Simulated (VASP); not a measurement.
# YAu (Pm-3m) in VASP: further runs

The runs below take YAu through electric field gradients, with PBEsol.

Program: VASP 6.6.1. These are calculated values, not measurements. Logs are shortened: lines on timing, memory, paths and dates and some standing lists are left out, and cuts for length are marked.

### 1 The cell of the first run

Symmetry: Pm-3m, No. 221, cubic system. Conventional cell: a = 2.622 Å, b = 2.622 Å, c = 2.622 Å, α = 90.00°, β = 90.00°, γ = 90.00°. Within 3.0 Å of Y (site symmetry m-3m) lie 8 Au at 2.27 Å and 6 Y at 2.62 Å. Within 3.0 Å of Au (site symmetry m-3m) lie 8 Y at 2.27 Å and 6 Au at 2.62 Å.

### 2 Electric field gradients, PBEsol (9.02 Å³/atom)

INCAR

```
SYSTEM = YAu
  PREC = Accurate
  ENCUT = 520
  EDIFF = 1E-8
  ISMEAR = -1
  SIGMA = 0.05
  LREAL = .FALSE.
  LASPH = .TRUE.
  NELM = 60
  ALGO = Normal
  ISIF = 2
  LWAVE = .FALSE.
  LCHARG = .FALSE.
  GGA = PS
  LEFG = .TRUE.
  NBANDS = 18
```

KPOINTS

```
Automatic mesh
0
G
  10 10 10
  0 0 0
```

POSCAR

```
YAu
1.0
    2.6222936207      0.0000000000      0.0000000000
    0.0000000000      2.6222936207      0.0000000000
    0.0000000000      0.0000000000      2.6222936207
Y Au
1 1
Direct
    0.5000000000      0.5000000000      0.5000000000
    0.0000000000      0.0000000000      0.0000000000
```

Potentials or basis: VASP PAW PBE potentials, release 64 (Y_sv, Au).

Launch:

```console
cat potpaw_PBE.64/Y_sv/POTCAR potpaw_PBE.64/Au/POTCAR > POTCAR
mpirun -np 1 vasp_std > vasp.out
```

OUTCAR:

```text
SYSTEM = YAu
   PREC = Accurate
   ENCUT = 520
   EDIFF = 1E-8
   ISMEAR = -1
   LREAL = .FALSE.
   LASPH = .TRUE.
   NELM = 60
   ISIF = 2
   GGA = PS

 ion  position               nearest neighbor table
   1  0.500  0.500  0.500-   2 2.27   2 2.27   2 2.27   2 2.27   2 2.27   2 2.27   2 2.27   2 2.27

   2  0.000  0.000  0.000-   1 2.27   1 2.27   1 2.27   1 2.27   1 2.27   1 2.27   1 2.27   1 2.27

  LATTYP: Found a simple cubic cell.
 ALAT       =     2.6222936207

  Lattice vectors:

 A1 = (   2.6222936207,   0.0000000000,   0.0000000000)
 A2 = (   0.0000000000,   2.6222936207,   0.0000000000)
 A3 = (   0.0000000000,   0.0000000000,   2.6222936207)

Analysis of symmetry for initial positions (statically):
=====================================================================
 Subroutine PRICEL returns:
 Original cell was already a primitive cell.

 Routine SETGRP: Setting up the symmetry group for a
 simple cubic supercell.

 Subroutine GETGRP returns: Found 48 space group operations
 (whereof 48 operations were pure point group operations)
 out of a pool of 48 trial point group operations.

The static configuration has the point symmetry O_h .

Analysis of symmetry for dynamics (positions and initial velocities):
=====================================================================
 Subroutine PRICEL returns:
 Original cell was already a primitive cell.

 Routine SETGRP: Setting up the symmetry group for a
 simple cubic supercell.

 Subroutine GETGRP returns: Found 48 space group operations
 (whereof 48 operations were pure point group operations)
 out of a pool of 48 trial point group operations.

The dynamic configuration has the point symmetry O_h .

 Subroutine INISYM returns: Found 48 space group operations
 (whereof 48 operations are pure point group operations),
 and found     1 'primitive' translations

----------------------------------------------------------------------------------------

                                     Primitive cell

  volume of cell :      18.0320

  direct lattice vectors                    reciprocal lattice vectors
     2.622293621  0.000000000  0.000000000     0.381345549  0.000000000  0.000000000
     0.000000000  2.622293621  0.000000000     0.000000000  0.381345549  0.000000000
     0.000000000  0.000000000  2.622293621     0.000000000  0.000000000  0.381345549

  length of vectors
     2.622293621  2.622293621  2.622293621     0.381345549  0.381345549  0.381345549

  position of ions in fractional coordinates (direct lattice)
     0.500000000  0.500000000  0.500000000
     0.000000000  0.000000000  0.000000000

  ion indices of the primitive-cell ions
   primitive index   ion index
                 1           1
                 2           2

----------------------------------------------------------------------------------------

 KPOINTS: Automatic mesh

Automatic generation of k-mesh.
 Grid dimensions read from file:
 generate k-points for:   10   10   10

 Generating k-lattice:

  Cartesian coordinates                     Fractional coordinates (reciprocal lattice)
     0.038134555  0.000000000  0.000000000     0.100000000  0.000000000  0.000000000
     0.000000000  0.038134555  0.000000000     0.000000000  0.100000000  0.000000000
     0.000000000  0.000000000  0.038134555     0.000000000  0.000000000  0.100000000

  Length of vectors
     0.038134555  0.038134555  0.038134555

  Shift w.r.t. Gamma in fractional coordinates (k-lattice)
     0.000000000  0.000000000  0.000000000

 Subroutine IBZKPT returns following result:
 ===========================================

 Found     56 irreducible k-points:

 Following reciprocal coordinates:
            Coordinates               Weight
  0.000000  0.000000  0.000000      1.000000
  0.100000  0.000000  0.000000      6.000000
  0.200000  0.000000  0.000000      6.000000
  0.300000  0.000000  0.000000      6.000000
  0.400000  0.000000  0.000000      6.000000
  0.500000  0.000000  0.000000      3.000000
[... 16 lines left out ...]
  0.200000  0.100000  0.100000     24.000000
  0.300000  0.100000  0.100000     24.000000
 [... further k-points ...]
   k-points           NKPTS =     56   k-points in BZ     NKDIM =     56   number of bands    NBANDS=     18
   number of dos      NEDOS =    301   number of ions     NIONS =      2
   total plane-waves  NPLWV =   8000
   dimension x,y,z NGX =    20 NGY =   20 NGZ =   20
   dimension x,y,z NGXF=    40 NGYF=   40 NGZF=   40
   ions per type =               1   1
   NGX,Y,Z   is equivalent  to a cutoff of  12.68, 12.68, 12.68 a.u.
   NGXF,Y,Z  is equivalent  to a cutoff of  25.36, 25.36, 25.36 a.u.
 SYSTEM =  YAu
   PREC   = accura    normal or accurate (medium, high low for compatibility)
   ISTART =      0    job   : 0-new  1-cont  2-samecut
   ICHARG =      2    charge: 1-file 2-atom 10-const
   ISPIN  =      1    spin polarized calculation?
   LNONCOLLINEAR =      F non collinear calculations
   LSORBIT =      F    spin-orbit coupling
   LASPH  =      T    aspherical Exc in radial PAW
   ENCUT  =  520.0 eV  38.22 Ry    6.18 a.u.   4.88  4.88  4.88*2*pi/ulx,y,z
   NELM   =     60;   NELMIN=  2; NELMDL= -5     # of ELM steps
   EDIFF  = 0.1E-07   stopping-criterion for ELM
   LREAL  =      F    real-space projection
   EDIFFG = 0.1E-06   stopping-criterion for IOM
   NSW    =      0    number of steps for IOM
   IBRION =     -1    ionic relax: 0-MD 1-quasi-New 2-CG
   NFREE  =      0    steps in history (QN), initial steepest desc. (CG)
   ISIF   =      2    stress and relaxation
   ISYM   =      2    0-nonsym 1-usesym 2-fastsym
   POTIM  = 0.5000    time-step for ionic-motion
   TEBEG  =    0.0;   TEEND  =   0.0 temperature during run
   PSTRESS=    0.0 pullay stress
   NELECT =      22.0000    total number of electrons
   NUPDOWN=      -1.0000    fix difference up-down
   EMIN   =  10.00;   EMAX   =-10.00  energy-range for DOS
   EFERMI =   0.00;   METHOD = LEGACY
   ISMEAR =    -1;   SIGMA  =   0.05  broadening in eV -4-tet -1-fermi 0-gaus
   EFERMI_NEDOS =   21; number of points for ismear=-14 and -15
   IALGO  =     38    algorithm
   IMIX   =      4    mixing-type and parameters
     AMIX     =   0.40;   BMIX     =  1.00
     AMIX_MAG =   1.60;   BMIX_MAG =  1.00
  volume/ion in A,a.u.               =       9.02        60.84
  Fermi-wavevector in a.u.,A,eV,Ry     =   1.749314  3.305724 41.635175  3.060099
  Thomas-Fermi vector in A             =   2.820251
   LORBIT       =      0    0 simple, 1 ext, 2 COOP (PROOUT), +10 PAW based schemes
   GGA     = PS    functional components
   LHFCALC =     F    Hartree Fock is set to
   AEXX    =    0.0000 exact exchange contribution
   IVDW    =     0    specifies the selected vdW correction
   LEPSILON=     F    determine dielectric tensor
   LRPA    =     F    only Hartree local field effects (RPA)
 non-spin polarized calculation
  energy-cutoff  :      520.00
  volume of cell :       18.03
 maximum number of plane-waves:       500
 NGX is ok and might be reduce to    20
   NGX =  9   NGY =  9   NGZ =  9

 number of electron      22.0000003 magnetization

 Free energy of the ion-electron system (eV)
  ---------------------------------------------------
  ext. energy  EPLUGINS =         0.00000000
  ---------------------------------------------------
  free energy    TOTEN  =         9.89095664 eV

  energy without entropy =        9.90225147  energy(sigma->0) =        9.89660405

 E-fermi :  19.4683     XC(G=0): -16.4927

 val. band max:       19.4115945439   @ k =   0.4000   0.3000   0.3000
 cond. band min:      19.5013452898   @ k =   0.5000   0.0000   0.0000
 fundamental gap:      0.0897507459
 Fermi energy:        19.4683129846

 k-point     1 :       0.0000    0.0000    0.0000
  band No.  band energies     occupation
      1     -24.8396      2.00000
      2      -2.8202      2.00000
      3      -2.8202      2.00000
      4      -2.8202      2.00000
      5       4.1143      2.00000
      6       4.1143      2.00000
[... 10 lines left out ...]
     17      32.5767      0.00000
     18      32.5768      0.00000
[... 463 lines left out ...]
 k-point    24 :       0.3000    0.1000    0.1000
  band No.  band energies     occupation
      1     -24.0020      2.00000
      2      -6.6526      2.00000
      3      -3.7191      2.00000
      4      -3.4744      2.00000
      5       5.7934      2.00000
      6       8.5043      2.00000
[... 10 lines left out ...]
     17      35.9926      0.00000
     18      36.7458      0.00000

 [... further k-points ...]

------------------------ aborting loop because EDIFF is reached ----------------------------------------

  FORCE on cell =-STRESS in cart. coord.  units (eV):
  Direction    XX          YY          ZZ          XY          YZ          ZX
  --------------------------------------------------------------------------------------
  -------------------------------------------------------------------------------------
  Total       67.3695434     67.3695434     67.3695434      0.0000000     -0.0000000      0.0000000
  in kB     5985.9106625   5985.9106625   5985.9106625      0.0000000     -0.0000000      0.0000000
  external PRESSURE =    5985.9106625 kB  Pullay stress =       0.0000000 kB

 VOLUME and BASIS-vectors are now :
 -----------------------------------------------------------------------------
  energy-cutoff  :      520.00
  volume of cell :       18.03
      direct lattice vectors                 reciprocal lattice vectors
     2.622293621  0.000000000  0.000000000     0.381345549  0.000000000  0.000000000
     0.000000000  2.622293621  0.000000000     0.000000000  0.381345549  0.000000000
     0.000000000  0.000000000  2.622293621     0.000000000  0.000000000  0.381345549

 POSITION                                       TOTAL-FORCE (eV/Angst)
 -----------------------------------------------------------------------------------
      1.31115      1.31115      1.31115         0.000000      0.000000      0.000000
      0.00000      0.00000      0.00000         0.000000      0.000000      0.000000
 -----------------------------------------------------------------------------------
    total drift:                                0.000000      0.000000     -0.000000

  FREE ENERGIE OF THE ION-ELECTRON SYSTEM (eV)
  ---------------------------------------------------
  free  energy   TOTEN  =         9.8909566357 eV

  energy  without entropy=        9.9022514659  energy(sigma->0) =        9.89660405

 Electric field gradients (V/A^2)
---------------------------------------------------------------------
 ion       V_xx      V_yy      V_zz      V_xy      V_xz      V_yz
---------------------------------------------------------------------
   1       0.000    -0.000    -0.000     0.000     0.000     0.000
   2       0.000     0.000    -0.000    -0.000    -0.000    -0.000
---------------------------------------------------------------------

 Electric field gradients after diagonalization (V/A^2)
 (convention: |V_zz| > |V_xx| > |V_yy|)
----------------------------------------------------------------------
 ion       V_xx      V_yy      V_zz     asymmetry (V_yy - V_xx)/ V_zz
----------------------------------------------------------------------
   1       0.000    -0.000    -0.000       0.853
   2       0.000    -0.000     0.000      -1.772
----------------------------------------------------------------------

           NMR quadrupolar parameters

 Cq : quadrupolar parameter    Cq=e*Q*V_zz/h
 eta: asymmetry parameters     (V_yy - V_xx)/ V_zz
 Q  : nuclear electric quadrupole moment in mb (millibarn)
----------------------------------------------------------------------
 ion       Cq(MHz)       eta       Q (mb)
----------------------------------------------------------------------
   1      -0.000       0.853       1.000
   2       0.000      -1.772       1.000
----------------------------------------------------------------------
```

It took 13 s on 1 thread of Intel Xeon Platinum 8488C (Sapphire Rapids), shared host; peak memory 0.15 GiB.

Results:

- Free energy: 9.8910 eV
- Pressure: 598.6 GPa
- Band gap on the k mesh: zero (bands 11 and 12 overlap by 8.68 eV)
- Largest electric field gradient by atom: zero within the noise of the run

Caveat: the cell stands under pressure; the PAW data sets were made with another functional, which shifts forces and pressure a little; spin-orbit coupling is left out, which moves the levels of the heavy elements.

### 3 Electric field gradients, PBEsol (10.14 Å³/atom)

This run uses another cell than the first one, of 10.14 Å³/atom.

INCAR

```
SYSTEM = YAu
PREC = Accurate
ENCUT = 520
EDIFF = 1E-8
ISMEAR = -1
SIGMA = 0.05
LREAL = .False.
LASPH = .True.
NELM = 60
ALGO = Normal
ISIF = 2
LWAVE = .False.
LCHARG = .False.
GGA = PS
LEFG = .True.
NBANDS = 18
```

KPOINTS

```
regular mesh
0
Gamma
  10 10 10
  0 0 0
```

POSCAR

```
YAu
1.0
    2.7272952699      0.0000000000      0.0000000000
    0.0000000000      2.7272952699      0.0000000000
    0.0000000000      0.0000000000      2.7272952699
Y Au
1 1
Direct
    0.5000000000      0.5000000000      0.5000000000
    0.0000000000      0.0000000000      0.0000000000
```

Potentials or basis: VASP PAW PBE potentials, release 64 (Y_sv, Au).

Launch:

```console
cat potpaw_PBE.64/Y_sv/POTCAR potpaw_PBE.64/Au/POTCAR > POTCAR
mpirun -np 1 vasp_std > vasp.out
```

OUTCAR:

```text
SYSTEM = YAu
   PREC = Accurate
   ENCUT = 520
   EDIFF = 1E-8
   ISMEAR = -1
   LREAL = .False.
   LASPH = .True.
   NELM = 60
   ISIF = 2
   GGA = PS

 ion  position               nearest neighbor table
   1  0.500  0.500  0.500-   2 2.36   2 2.36   2 2.36   2 2.36   2 2.36   2 2.36   2 2.36   2 2.36

   2  0.000  0.000  0.000-   1 2.36   1 2.36   1 2.36   1 2.36   1 2.36   1 2.36   1 2.36   1 2.36

  LATTYP: Found a simple cubic cell.
 ALAT       =     2.7272952699

  Lattice vectors:

 A1 = (   2.7272952699,   0.0000000000,   0.0000000000)
 A2 = (   0.0000000000,   2.7272952699,   0.0000000000)
 A3 = (   0.0000000000,   0.0000000000,   2.7272952699)

Analysis of symmetry for initial positions (statically):
=====================================================================
 Subroutine PRICEL returns:
 Original cell was already a primitive cell.

 Routine SETGRP: Setting up the symmetry group for a
 simple cubic supercell.

 Subroutine GETGRP returns: Found 48 space group operations
[... 692 lines left out ...]
     2.727295270  0.000000000  0.000000000     0.366663636  0.000000000  0.000000000
     0.000000000  2.727295270  0.000000000     0.000000000  0.366663636  0.000000000
     0.000000000  0.000000000  2.727295270     0.000000000  0.000000000  0.366663636

 POSITION                                       TOTAL-FORCE (eV/Angst)
 -----------------------------------------------------------------------------------
      1.36365      1.36365      1.36365         0.000000      0.000000      0.000000
      0.00000      0.00000      0.00000         0.000000      0.000000      0.000000
 -----------------------------------------------------------------------------------
    total drift:                                0.000000      0.000000      0.000000

  FREE ENERGIE OF THE ION-ELECTRON SYSTEM (eV)
  ---------------------------------------------------
  free  energy   TOTEN  =         2.9246750520 eV

  energy  without entropy=        2.9324059695  energy(sigma->0) =        2.92854051

 Electric field gradients (V/A^2)
---------------------------------------------------------------------
 ion       V_xx      V_yy      V_zz      V_xy      V_xz      V_yz
---------------------------------------------------------------------
   1      -0.000     0.000    -0.000    -0.000    -0.000    -0.000
   2      -0.000    -0.000    -0.000     0.000    -0.000    -0.000
---------------------------------------------------------------------

 Electric field gradients after diagonalization (V/A^2)
 (convention: |V_zz| > |V_xx| > |V_yy|)
----------------------------------------------------------------------
 ion       V_xx      V_yy      V_zz     asymmetry (V_yy - V_xx)/ V_zz
----------------------------------------------------------------------
   1      -0.000     0.000    -0.000      -1.398
   2      -0.000    -0.000    -0.000      -0.166
----------------------------------------------------------------------

           NMR quadrupolar parameters

 Cq : quadrupolar parameter    Cq=e*Q*V_zz/h
 eta: asymmetry parameters     (V_yy - V_xx)/ V_zz
 Q  : nuclear electric quadrupole moment in mb (millibarn)
----------------------------------------------------------------------
 ion       Cq(MHz)       eta       Q (mb)
----------------------------------------------------------------------
   1      -0.000      -1.398       1.000
   2      -0.000      -0.166       1.000
----------------------------------------------------------------------
```

stdout:

```text
POSCAR found type information on POSCAR Y Au
 POSCAR found :  2 types and       2 ions
 scaLAPACK will be used
 -----------------------------------------------------------------------------
|                                                                             |
|                                                                             |
|     You enforced a specific xc type in the INCAR file but a different       |
|     I HOPE YOU KNOW WHAT YOU ARE DOING!                                     |
|                                                                             |
 -----------------------------------------------------------------------------

 LDA part: xc-table for (Slater+PW92), standard interpolation
 POSCAR, INCAR and KPOINTS ok, starting setup
 FFT: planning ... GRIDC
 FFT: planning ... GRID_SOFT
 FFT: planning ... GRID
 WAVECAR not read
 entering main loop
ion   1

ion   2
```

Run time: 14 s. Hardware: 1 thread of Intel Xeon Platinum 8488C (Sapphire Rapids), shared host; peak memory 0.15 GiB.

What came out:

```yaml
Free_energy: 2.9247 eV
Pressure: 404.6 GPa
Band_gap_on_the_k_mesh: zero (bands 11 and 12 overlap by 8.28 eV)
Largest_electric_field_gradient_by_atom: zero within the noise of the run
```

Caveat: the cell stands under pressure; the PAW data sets were made with another functional, which shifts forces and pressure a little; spin-orbit coupling is left out, which moves the levels of the heavy elements.

(Part 1 of 2 ends here.)
